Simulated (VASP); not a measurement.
Output of a VASP run:

File OUTCAR:
```
 ion  position               nearest neighbor table
   1  0.000  0.000  0.000-   2 2.98   2 2.98   2 2.98   2 2.98   2 2.98   2 2.98
   2  0.500  0.500  0.500-   1 2.98   1 2.98   1 2.98   1 2.98   1 2.98   1 2.98
  LATTYP: Found a face centered cubic cell.
 ALAT       =     5.9700000000
 Subroutine PRICEL returns:
 Original cell was already a primitive cell.
 Subroutine GETGRP returns: Found 48 space group operations
The static configuration has the point symmetry O_h .
The dynamic configuration has the point symmetry O_h .
 Subroutine INISYM returns: Found 48 space group operations
 Subroutine IBZKPT returns following result:
 Found      1 irreducible k-points:

 Following reciprocal coordinates:
            Coordinates               Weight
  0.000000  0.000000  0.000000      1.000000
   k-points           NKPTS =      1   k-points in BZ     NKDIM =      1   number of bands    NBANDS=     11
   number of dos      NEDOS =    301   number of ions     NIONS =      2
   total plane-waves  NPLWV =  21952
   dimension x,y,z NGX =    28 NGY =   28 NGZ =   28
   dimension x,y,z NGXF=    56 NGYF=   56 NGZF=   56
   ions per type =               1   1
   PREC   = accura    normal or accurate (medium, high low for compatibility)
   ISTART =      0    job   : 0-new  1-cont  2-samecut
   ICHARG =      2    charge: 1-file 2-atom 10-const
   ISPIN  =      1    spin polarized calculation?
   LNONCOLLINEAR =      F non collinear calculations
   LSORBIT =      F    spin-orbit coupling
   INIWAV =      1    electr: 0-lowe 1-rand  2-diag
   ENCUT  =  400.0 eV  29.40 Ry    5.42 a.u.   6.88  6.88  6.88*2*pi/ulx,y,z
   NELM   =    100;   NELMIN=  2; NELMDL= -5     # of ELM steps
   EDIFF  = 0.1E-05   stopping-criterion for ELM
   LREAL  =      F    real-space projection
   NLSPLINE    = F    spline interpolate recip. space projectors
   LMAXMIX     =    6 max onsite mixed and CHGCAR
   VOSKOWN=      0    Vosko Wilk Nusair interpolation
   EDIFFG = 0.1E-04   stopping-criterion for IOM
   NSW    =      0    number of steps for IOM
   NBLOCK =      1;   KBLOCK =      1    inner block; outer block
   IBRION =     -1    ionic relax: 0-MD 1-quasi-New 2-CG
   NFREE  =      0    steps in history (QN), initial steepest desc. (CG)
   ISIF   =      2    stress and relaxation
   ISYM   =      2    0-nonsym 1-usesym 2-fastsym
   TEIN   =    0.0    initial temperature
   TEBEG  =    0.0;   TEEND  =   0.0 temperature during run
   SMASS  =  -3.00    Nose mass-parameter (am)
   PSTRESS=    0.0 pullay stress
   NELECT =      14.0000    total number of electrons
   EFERMI =   0.00;   METHOD = LEGACY
   ISMEAR =     0;   SIGMA  =   0.05  broadening in eV -4-tet -1-fermi 0-gaus
   IALGO  =     38    algorithm
   LDIAG  =      T    sub-space diagonalisation (order eigenvalues)
   IMIX   =      4    mixing-type and parameters
     AMIX     =   0.40;   BMIX     =  1.00
     AMIX_MAG =   1.60;   BMIX_MAG =  1.00
     AMIN     =   0.10
   GGA     = PE    functional components
   VOSKOWN =     0    Vosko Wilk Nusair interpolation
   LHFCALC =     F    Hartree Fock is set to
   LHFONE  =     F    Hartree Fock one center treatment
   AEXX    =    0.0000 exact exchange contribution
   IVDW    =     0    specifies the selected vdW correction
   LEPSILON=     F    determine dielectric tensor
   LRPA    =     F    only Hartree local field effects (RPA)
  energy-cutoff  :      400.00
  volume of cell :       53.19
      direct lattice vectors                 reciprocal lattice vectors
     0.000000000  2.985000000  2.985000000    -0.167504188  0.167504188  0.167504188
     2.985000000  0.000000000  2.985000000     0.167504188 -0.167504188  0.167504188
     2.985000000  2.985000000  0.000000000     0.167504188  0.167504188 -0.167504188
 k-point     1 :   0.0000 0.0000 0.0000  plane waves:     941
 maximum number of plane-waves:       941
```

File OSZICAR:
```
       N       E                     dE             d eps       ncg     rms          rms(c)
DAV:   1     0.885887495143E+02    0.88589E+02   -0.55616E+03    22   0.949E+02
DAV:   2     0.821909038702E+01   -0.80370E+02   -0.75252E+02    33   0.294E+02
DAV:   3    -0.477869888841E+01   -0.12998E+02   -0.12550E+02    41   0.893E+01
DAV:   4    -0.491807831024E+01   -0.13938E+00   -0.13917E+00    36   0.797E+00
DAV:   5    -0.491881631874E+01   -0.73801E-03   -0.73691E-03    28   0.605E-01    0.975E+00
DAV:   6    -0.282401426059E+01    0.20948E+01   -0.43150E+00    28   0.969E+00    0.826E+00
DAV:   7    -0.258962153535E+01    0.23439E+00   -0.18973E+00    25   0.678E+00    0.661E+00
DAV:   8    -0.266540953088E+01   -0.75788E-01   -0.33311E-02    30   0.200E+00    0.475E-01
DAV:   9    -0.266545007620E+01   -0.40545E-04   -0.84146E-03    36   0.578E-01    0.310E-01
DAV:  10    -0.266561975028E+01   -0.16967E-03   -0.15374E-04    33   0.925E-02    0.106E-01
DAV:  11    -0.266576007533E+01   -0.14033E-03   -0.10907E-04    30   0.999E-02    0.141E-02
DAV:  12    -0.266576012745E+01   -0.52121E-07   -0.19133E-06    28   0.129E-02
   1 F= -.26657601E+01 E0= -.26657601E+01  d E =-.104141E-15
```

**OUTCAR**
```
------------------------ aborting loop because EDIFF is reached ----------------------------------------
  FORCE on cell =-STRESS in cart. coord.  units (eV):
  Direction    XX          YY          ZZ          XY          YZ          ZX
  --------------------------------------------------------------------------------------
  Total        8.2141583      8.2141583      8.2141583      0.0000000      0.0000000     -0.0000000
  in kB      247.4062393    247.4062393    247.4062393      0.0000000      0.0000000     -0.0000000
  external PRESSURE =     247.4062393 kB  Pullay stress =       0.0000000 kB
  volume of cell :       53.19
      direct lattice vectors                 reciprocal lattice vectors
     0.000000000  2.985000000  2.985000000    -0.167504188  0.167504188  0.167504188
     2.985000000  0.000000000  2.985000000     0.167504188 -0.167504188  0.167504188
     2.985000000  2.985000000  0.000000000     0.167504188  0.167504188 -0.167504188
  FREE ENERGIE OF THE ION-ELECTRON SYSTEM (eV)
  ---------------------------------------------------
  free  energy   TOTEN  =        -2.6657601274 eV

  energy  without entropy=       -2.6657601274  energy(sigma->0) =       -2.66576013
```
(Selected blocks of OUTCAR.)

**POSCAR**
```
EuS
1
    0.0000000000     2.9850000000     2.9850000000
    2.9850000000     0.0000000000     2.9850000000
    2.9850000000     2.9850000000     0.0000000000
Eu S
1 1
Direct
  0.0000000000   0.0000000000   0.0000000000
  0.5000000000   0.5000000000   0.5000000000
```

Question: Write an INCAR and KPOINTS that could have produced this output.

Answer: One answer among several that fit: the input of the run itself, PBE GGA, plane waves, VASP's PBE PAW potentials (set 64).

### INCAR
```
# general
SYSTEM   =  EuS
PREC     =  Accurate
ENCUT    =  400
LREAL    =  F
LASPH    =  T

# electronic loop
EDIFF    =  1E-6
NELM     =  100
ALGO     =  Normal
LMAXMIX  =  6

# smearing
ISMEAR   =  0
SIGMA    =  0.05

# functional
GGA      =  PE

# ions
ISIF     =  2

# output
LWAVE    =  F
LCHARG   =  F
```

KPOINTS:
```
Regular mesh
0
G
 1 1 1
```

POTCAR, in this order: Eu_2 S (PBE.64 set). Program: vasp_std.

The 4f electrons are frozen in the core of the lanthanide potential, so 4f levels, which can set the real gap, and their magnetism are missing.

The compound is EuS in the rock salt structure. The cell was not relaxed at this level. The k-mesh is coarse (spacing up to 1.82 per Å, 2π included), so the numbers may not be converged in it. The run is one of a series of settings (KPOINTS 1×1×1 Γ-centred mesh against the base run), some of them coarse on purpose.
